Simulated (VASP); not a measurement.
# Assorted molecules: harmonic vibrations of a molecule

PBE, harmonic vibrations, VASP 6.6.1. k mesh: 1 × 1 × 1. Cutoff, mesh and other numerical settings are chosen for each system.

| System | SMILES | Zero-point energy (eV) | Vibrational entropy at 298 K (meV/K) |
|---|---|---|---|
| H₂ | [H][H] | 0.266 | 0.000 |
| Li₂ | [Li][Li] | 0.020 | 0.055 |
| C₂H₆ | CC | 1.976 | 0.092 |
| GeCH₆ | [CH3][GeH3] | 1.573 | 0.238 |
| GeSiH₆ | [SiH3][GeH3] | 1.254 | 0.378 |
| SnSiH₆ | [SiH3][SnH3] | 1.169 | 0.459 |

## Input for SnSiH₆

INCAR.step1:
```
ALGO = Normal
EDIFF = 1E-8
EDIFFG = -0.002
ENCUT = 250
IBRION = 2
ISIF = 2
ISMEAR = 0
ISYM = 0
LASPH = T
LCHARG = F
LREAL = F
LWAVE = F
NELM = 100
NSW = 60
POTIM = 0.5
PREC = Accurate
SIGMA = 0.01
```

INCAR.step2:
```
ALGO = Normal
EDIFF = 1E-8
ENCUT = 250
IBRION = 5
ISMEAR = 0
ISYM = 0
LASPH = T
LCHARG = F
LREAL = F
LWAVE = F
NELM = 100
NFREE = 2
NSW = 1
POTIM = 0.015
PREC = Accurate
SIGMA = 0.01
```

KPOINTS:
```
k-points
0
Gamma
  1 1 1
```

POSCAR.step1:
```
SiSnH6
1.0
   14.0000000000      0.0000000000      0.0000000000
    0.0000000000     12.0000000000      0.0000000000
    0.0000000000      0.0000000000     13.0000000000
Si Sn H
1 1 6
Direct
    0.4491571400      0.5182625000      0.4119923100
    0.5372714300      0.4973708300      0.5835000000
    0.3456928600      0.5377541700      0.4304230800
    0.4603642900      0.4154875000      0.3492846200
    0.4884642900      0.6141875000      0.3532846200
    0.5257500000      0.6153125000      0.6559461500
    0.6561642900      0.4739291700      0.5637307700
    0.4923500000      0.3881875000      0.6524615400
```

Commands (each step's output is kept before the next begins):
```
cat potpaw_PBE.64/Si/POTCAR potpaw_PBE.64/Sn_d/POTCAR potpaw_PBE.64/H/POTCAR > POTCAR
cp INCAR.step1 INCAR
cp POSCAR.step1 POSCAR
mpirun -np 4 vasp_gam > vasp.out
cp CONTCAR POSCAR
cp INCAR.step2 INCAR
mpirun -np 4 vasp_gam > vasp.out
```

Timing: 6 timed runs behind this (inputs of 2 to 8 atoms) took 2 to 25 min of wall time each (median 16 min), on 4 to 8 MPI ranks of various AMD EPYC and Intel Xeon processors. The hosts were shared, so the times are rough.
